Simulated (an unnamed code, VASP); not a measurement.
# Tl2S in two plane-wave programs

One calculation is typed for both programs; each brings its own data sets. How far apart do they land? The cell is generated by rule, not measured, and may not be a known phase. The two relaxations start from unlike cells of this crystal (the structure described is the unnamed code's start), so only their ends are compared.

Program: the unnamed code. Level of theory: plane waves, with VASP 6.6.1 beside it; PBEsol. Results are calculated unless marked as measured.

The structure was built from a prototype and need not be the compound's stable phase.

### Step 1. Set-up

It takes space group P4_2nm (No. 102, tetragonal). The conventional cell has a = 6.637 Å, b = 6.637 Å, c = 6.637 Å, α = 90.00°, β = 90.00°, γ = 90.00°. S has 4 Tl at 2.56 to 3.29 Å nearest. Tl has 2 S at 2.56 to 3.29 Å nearest. Farther neighbours and most contacts between anions are not listed.

### Step 2. VASP: relaxation of cell and atoms, PBEsol

The relaxed volume is the usual yardstick between codes: in a stiff, nearly cubic crystal its relative difference is about their pressure difference at one cell divided by the bulk modulus.

Lines of VASP's logs that name or quote its potential files are left out.

Input file INCAR:

```
SYSTEM = Tl2S
PREC = Accurate
ENCUT = 500
EDIFF = 1E-07
NELM = 120
ISMEAR = 1
SIGMA = 0.2
LREAL = .FALSE.
ALGO = Normal
GGA = PS
NBANDS = 39
LORBIT = 11
LWAVE = .FALSE.
LCHARG = .FALSE.
ISIF = 3
IBRION = 2
NSW = 80
EDIFFG = -0.005
LASPH = .TRUE.
GGA_COMPAT = .FALSE.
NELMIN = 4
KPAR = 2
```

Input file POSCAR:

```
Tl2S
1.0
    4.9972282530      0.0000000000      0.0000000000
    0.0000000000      6.5218255160      0.0000000000
    0.0000000000      0.0000000000      6.5218255160
S Tl
2 4
Direct
    0.8081022040      0.0000000000      0.0000000000
    0.3081021286      0.4999999247      0.4999999247
    0.3078372863      0.1866532407      0.1866532407
    0.8078372109      0.6866531653      0.3133466840
    0.8078372109      0.3133466840      0.6866531653
    0.3078372863      0.8133466087      0.8133466087
```

Input file KPOINTS:

```
Automatic mesh
0
Gamma
6 6 6
0 0 0
```

Potentials, in the order of the species: S and Tl_d (PBE family, release 64).

Run with:

```
$ mpirun -np 2 vasp_std
```

Numbers of over 12 decimals in the logs are rounded to 6 here.

What it wrote:

```text
[banner, memory and clock lines left out]
running    2 mpi-ranks, on    1 nodes
 distrk:  each k-point on    1 cores,    2 groups
 distr:  one band on    1 cores,    1 groups

 POSCAR found type information on POSCAR S Tl
 POSCAR found :  2 types and       6 ions
|                                                                             |
|               ----> ADVICE to this user running VASP <----                  |
|                                                                             |
|     You enforced a specific xc type in the INCAR file but a different       |
|     [... a line on the potential file left out ...]
|     I HOPE YOU KNOW WHAT YOU ARE DOING!                                     |
|                                                                             |

 LDA part: xc-table for (Slater+PW92), standard interpolation
 POSCAR, INCAR and KPOINTS ok, starting setup
 FFT: planning ... GRIDC
 FFT: planning ... GRID_SOFT
 FFT: planning ... GRID
 WAVECAR not read
 entering main loop
       N       E                     dE             d eps       ncg     rms          rms(c)
DAV:   1     0.343513425263E+03    0.34351E+03   -0.30847E+04  3120   0.141E+03
DAV:   2    -0.946541591855E+00   -0.34446E+03   -0.33073E+03  3489   0.299E+02
DAV:   3    -0.208441847206E+02   -0.19898E+02   -0.19048E+02  3782   0.530E+01
DAV:   4    -0.212217025922E+02   -0.37752E+00   -0.37678E+00  3374   0.717E+00
DAV:   5    -0.212308580296E+02   -0.91554E-02   -0.91542E-02  4080   0.112E+00    0.866E+00
DAV:   6    -0.192486252635E+02    0.19822E+01   -0.46376E+00  3789   0.817E+00    0.625E+00
DAV:   7    -0.192727517324E+02   -0.24126E-01   -0.81648E-01  3332   0.275E+00    0.308E+00
DAV:   8    -0.192483989316E+02    0.24353E-01   -0.92903E-02  3512   0.140E+00    0.518E-01
DAV:   9    -0.192424076723E+02    0.59913E-02   -0.23629E-02  3638   0.748E-01    0.290E-01
DAV:  10    -0.192433216887E+02   -0.91402E-03   -0.31000E-03  3385   0.241E-01    0.119E-01
DAV:  11    -0.192433628637E+02   -0.41175E-04   -0.13875E-03  3409   0.184E-01    0.546E-02
DAV:  12    -0.192433612058E+02    0.16579E-05   -0.17056E-04  3470   0.636E-02    0.194E-02
DAV:  13    -0.192433677940E+02   -0.65882E-05   -0.33247E-05  3855   0.267E-02    0.154E-02
DAV:  14    -0.192433686027E+02   -0.80877E-06   -0.18428E-05  3542   0.204E-02    0.667E-03
DAV:  15    -0.192433669025E+02    0.17002E-05   -0.32217E-06  3483   0.829E-03    0.195E-03
DAV:  16    -0.192433668647E+02    0.37801E-07   -0.74349E-07  3189   0.348E-03
   1 F= -.19243367E+02 E0= -.19244174E+02  d E =-.192434E+02
[...]
2 F= -.19243403E+02 E0= -.19244195E+02  d E =-.357219E-04
[...]
3 F= -.19243417E+02 E0= -.19244184E+02  d E =-.504961E-04
[...]
4 F= -.19243419E+02 E0= -.19244190E+02  d E =-.522552E-04
 curvature:  -1.10 expect dE=-0.203E-04 dE for cont linesearch -0.133E-06
 trial: gam= 0.44169 g(F)=  0.247E-05 g(S)=  0.159E-04 ort =-0.238E-05 (trialstep = 0.128E+01)
 search vector abs. value=  0.254E-04
 bond charge predicted
       N       E                     dE             d eps       ncg     rms          rms(c)
DAV:   1    -0.192435455807E+02   -0.12641E-03   -0.75650E-03  3239   0.431E-01    0.505E-02
DAV:   2    -0.192434755264E+02    0.70054E-04   -0.14675E-04  3519   0.746E-02    0.278E-02
DAV:   3    -0.192434442151E+02    0.31311E-04   -0.31356E-05  3321   0.395E-02    0.108E-02
DAV:   4    -0.192434403207E+02    0.38945E-05   -0.71674E-06  3590   0.175E-02    0.264E-03
DAV:   5    -0.192434402911E+02    0.29558E-07   -0.45016E-07  2994   0.334E-03
   5 F= -.19243440E+02 E0= -.19244211E+02  d E =-.211712E-04
 ZBRENT: can't locate minimum, use default step
 trial-energy change:   -0.000021  1 .order   -0.000022   -0.000022   -0.000021
 step:   5.1172(harm= 23.0777)  dis= 0.00073  next Energy=   -19.243619 (dE=-0.200E-03)
 reached required accuracy - stopping structural energy minimisation
```

Hardware: 2 MPI ranks of Intel Xeon Platinum 8488C (Sapphire Rapids), shared host.

OUTCAR, selected parts (step 2):

```text
ion  position               nearest neighbor table
   1  0.808  0.000  0.000-   4 2.89   5 2.89   3 3.03   6 3.03   3 3.04   6 3.04
   2  0.308  0.500  0.500-   3 2.89   6 2.89   5 3.03   4 3.03   4 3.04   5 3.04
   3  0.308  0.187  0.187-   2 2.89   1 3.03   1 3.04   6 3.44
   4  0.808  0.687  0.313-   1 2.89   2 3.03   2 3.04   5 3.44
   5  0.808  0.313  0.687-   1 2.89   2 3.03   2 3.04   4 3.44
   6  0.308  0.813  0.813-   2 2.89   1 3.03   1 3.04   3 3.44

  LATTYP: Found a simple tetragonal cell.
 ALAT       =     6.5218255160
 C/A-ratio  =     0.7662315161

 Subroutine GETGRP returns: Found  8 space group operations
 (whereof  4 operations were pure point group operations)

The static configuration has the point symmetry C_2v.
 The point group associated with its full space group is C_4v.

 Found     40 irreducible k-points:

   k-points           NKPTS =     40   k-points in BZ     NKDIM =     40   number of bands    NBANDS=     39

   dimension x,y,z NGX =    36 NGY =   48 NGZ =   48
   dimension x,y,z NGXF=    72 NGYF=   96 NGZF=   96

   ENCUT  =  500.0 eV  36.75 Ry    6.06 a.u.   9.11 11.89 11.89*2*pi/ulx,y,z

   NELECT =      64.0000    total number of electrons

 k-points in reciprocal lattice and weights: Automatic mesh
   0.00000000  0.00000000  0.00000000       0.005
   0.16666667  0.00000000  0.00000000       0.009
   0.33333333  0.00000000  0.00000000       0.009
   0.50000000  0.00000000  0.00000000       0.005
   0.00000000  0.16666667  0.00000000       0.019
   0.16666667  0.16666667  0.00000000       0.037
   0.33333333  0.16666667  0.00000000       0.037
   0.50000000  0.16666667  0.00000000       0.019
   0.00000000  0.33333333  0.00000000       0.019
[...]
0.33333333  0.50000000  0.50000000       0.009
   0.50000000  0.50000000  0.50000000       0.005

 average (electrostatic) potential at core
       1 -87.7412       2 -87.7412       3 -85.7708       4 -85.7708       5 -85.7708
       6 -85.7708

 E-fermi :   3.4227

 k-point     1 :       0.0000    0.0000    0.0000
  band No.  band energies     occupation
    ...
     29       0.9173      2.00000
     30       1.2635      2.00000
     31       2.6380      2.00000
     32       3.4119      1.09107
     33       3.4119      1.09100
     34       4.4981     -0.00000
     35       5.1111     -0.00000
     36       6.1443     -0.00000
     37       6.1443     -0.00000
     38       6.1648     -0.00000
    ...

 k-point     2 :       0.1667    0.0000    0.0000
  band No.  band energies     occupation
    ...
     29       0.9349      2.00000
     30       1.4156      2.00000
     31       2.8287      2.00022
     32       2.8858      2.00098
     33       2.8858      2.00098
     34       4.7926     -0.00000
     35       5.5107     -0.00000
     36       5.5360     -0.00000
     37       5.5360     -0.00000
     38       6.5907     -0.00000
    ...

 k-point     3 :       0.3333    0.0000    0.0000
  band No.  band energies     occupation
    ...
     29       1.7905      2.00000
     30       1.8474      2.00000
     31       2.2264      2.00000
     32       2.2264      2.00000
     33       3.3903      1.27016
     34       5.1106     -0.00000
     35       5.1106     -0.00000
     36       5.3272     -0.00000
     37       5.4853     -0.00000
     38       6.0832     -0.00000
    ...

  Total       -0.0100950      0.0275885      0.0275885      0.0000000     -0.0000000      0.0000000
  in kB       -0.0762346      0.2083412      0.2083412      0.0000000     -0.0000000      0.0000000
  external PRESSURE =       0.1134826 kB  Pullay stress =       0.0000000 kB

  energy-cutoff  :      500.00
  volume of cell :      212.16
      direct lattice vectors                 reciprocal lattice vectors
     4.988602259  0.000000000  0.000000000     0.200456951  0.000000000  0.000000000
     0.000000000  6.521427431 -0.000000000     0.000000000  0.153340662 -0.000000000
     0.000000000  0.000000000  6.521427431     0.000000000  0.000000000  0.153340662

 POSITION                                       TOTAL-FORCE (eV/Angst)
 -----------------------------------------------------------------------------------
      4.03062      0.00000      0.00000        -0.000991      0.000000      0.000000
      1.53632      3.26071      3.26071        -0.000991     -0.000000      0.000000
      1.53602      1.21762      1.21762         0.000495      0.001900      0.001900
      4.03032      4.47834      2.04309         0.000495      0.001900     -0.001900
      4.03032      2.04309      4.47834         0.000495     -0.001900      0.001900
      1.53602      5.30380      5.30380         0.000495     -0.001900     -0.001900
 -----------------------------------------------------------------------------------
    total drift:                                0.000580      0.000083      0.001632

  FREE ENERGIE OF THE ION-ELECTRON SYSTEM (eV)
  ---------------------------------------------------
  free  energy   TOTEN  =       -19.2434402911 eV

  energy  without entropy=      -19.2457516110  energy(sigma->0) =      -19.24421073

 reached required accuracy - stopping structural energy minimisation

 total charge
# of ion       s       p       d       tot
------------------------------------------
    1        1.368   2.257   0.000   3.625
    2        1.368   2.257   0.000   3.625
    3        1.257   0.241   9.656  11.154
    4        1.257   0.241   9.656  11.154
    5        1.257   0.241   9.656  11.154
    6        1.257   0.241   9.656  11.154
--------------------------------------------------
tot          7.765   5.479  38.624  51.868

[... 3 further parts left out ...]
```

[end of part 1 of 2]

[Lines on the potential files, build, host, timing and source positions are cut from VASP's logs without a mark.]

[Logs are printed without paths, hosts, clocks, repeated set-up lines and the standing remarks that a program may print on its own settings, such as how far it seeks lower states.]

[Hosts, paths, dates, database ids (printed as entryN), source tags and the programs' standing remarks are cut or masked in the printed files.]

[VASP runs that did not converge can be left out without a line of their own.]
